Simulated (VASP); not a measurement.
Output of a VASP run:

OSZICAR:
```
       N       E                     dE             d eps       ncg     rms          rms(c)
DAV:   1     0.192681415727E+03    0.19268E+03   -0.11035E+04  1376   0.136E+03
DAV:   2    -0.175128038403E+01   -0.19443E+03   -0.19236E+03  1568   0.346E+02
DAV:   3    -0.208031635436E+02   -0.19052E+02   -0.18272E+02  2168   0.100E+02
DAV:   4    -0.213790474394E+02   -0.57588E+00   -0.57568E+00  1728   0.174E+01
DAV:   5    -0.214000998366E+02   -0.21052E-01   -0.21051E-01  2160   0.283E+00    0.124E+01
DAV:   6    -0.199253292831E+02    0.14748E+01   -0.47997E+01  1872   0.492E+01    0.120E+01
DAV:   7    -0.185621454960E+02    0.13632E+01   -0.31818E+01  1928   0.368E+01    0.508E+00
DAV:   8    -0.182640331679E+02    0.29811E+00   -0.47819E+00  1704   0.158E+01    0.219E+00
DAV:   9    -0.182099487106E+02    0.54084E-01   -0.39643E-01  1712   0.472E+00    0.634E-01
DAV:  10    -0.182094111770E+02    0.53753E-03   -0.52898E-02  1880   0.165E+00    0.233E-01
DAV:  11    -0.182100295546E+02   -0.61838E-03   -0.20813E-02  1864   0.956E-01    0.208E-01
DAV:  12    -0.182092688978E+02    0.76066E-03   -0.39859E-03  1808   0.431E-01    0.525E-02
DAV:  13    -0.182092573928E+02    0.11505E-04   -0.15843E-04  1912   0.761E-02    0.233E-02
DAV:  14    -0.182092523132E+02    0.50796E-05   -0.80714E-05  1992   0.500E-02    0.497E-03
DAV:  15    -0.182092543172E+02   -0.20040E-05   -0.38062E-06  1432   0.137E-02    0.285E-03
DAV:  16    -0.182092543572E+02   -0.39959E-07   -0.79404E-08   752   0.212E-03
   1 F= -.18209254E+02 E0= -.18209243E+02  d E =-.182093E+02
```

File OUTCAR:
```
------------------------ aborting loop because EDIFF is reached ----------------------------------------
  FORCE on cell =-STRESS in cart. coord.  units (eV):
  Direction    XX          YY          ZZ          XY          YZ          ZX
  --------------------------------------------------------------------------------------
  Total       -0.0360006     -0.0360006      0.0487220      0.0000000      0.0000000     -0.0000000
  in kB       -0.7967051     -0.7967051      1.0782331      0.0000000      0.0000000     -0.0000000
  external PRESSURE =      -0.1717257 kB  Pullay stress =       0.0000000 kB
  volume of cell :       72.40
      direct lattice vectors                 reciprocal lattice vectors
     3.546475559  0.000000000  0.000000000     0.281970081  0.162795498  0.000000000
    -1.773237780  3.071337999  0.000000000     0.000000000  0.325590997  0.000000000
     0.000000000  0.000000000  6.646585698     0.000000000  0.000000000  0.150453187
  FREE ENERGIE OF THE ION-ELECTRON SYSTEM (eV)
  ---------------------------------------------------
  free  energy   TOTEN  =       -18.2092543572 eV

  energy  without entropy=      -18.2092208397  energy(sigma->0) =      -18.20924318

 reached required accuracy - stopping structural energy minimisation
```
(Selected blocks of OUTCAR.)

POSCAR:
```
TiSe2
1
    3.5464755591    -0.0000000000    -0.0000000000
   -1.7732377796     3.0713379990     0.0000000000
   -0.0000000000     0.0000000000     6.6465856980
Ti Se
1 2
Direct
  0.0000000000   0.0000000000   0.0000000000
  0.3333330000   0.6666670000   0.2324152888
  0.6666670000   0.3333330000   0.7675847112
```

Write an INCAR and KPOINTS that could have produced this output.

This is not unique; one that fits is the input of the run itself, PBE GGA, plane waves, VASP's PBE PAW potentials (set 64).

INCAR:
```
SYSTEM = TiSe2
PREC = Accurate
ENCUT = 480
EDIFF = 1E-6
NELM = 100
ALGO = Normal
LREAL = .FALSE.
LASPH = .TRUE.
ISMEAR = 1
SIGMA = 0.1
GGA = PE
LMAXMIX = 4
LWAVE = .FALSE.
LCHARG = .FALSE.
IBRION = 2
ISIF = 3
NSW = 60
EDIFFG = -0.02
```

**KPOINTS**
```
Automatic mesh
0
gamma
 9 9 4
0 0 0
```

POTCAR, in this order: Ti_sv Se (PBE.64 set). Program: vasp_std.

Without a dispersion term in the relaxation, distances and binding between the weakly bound layers, chains or molecules are unreliable, and so is what depends on them.

The compound is TiSe2 in the 1T layered structure. It was relaxed first, which changed the volume by +11 %. The start is the result of an earlier pass.
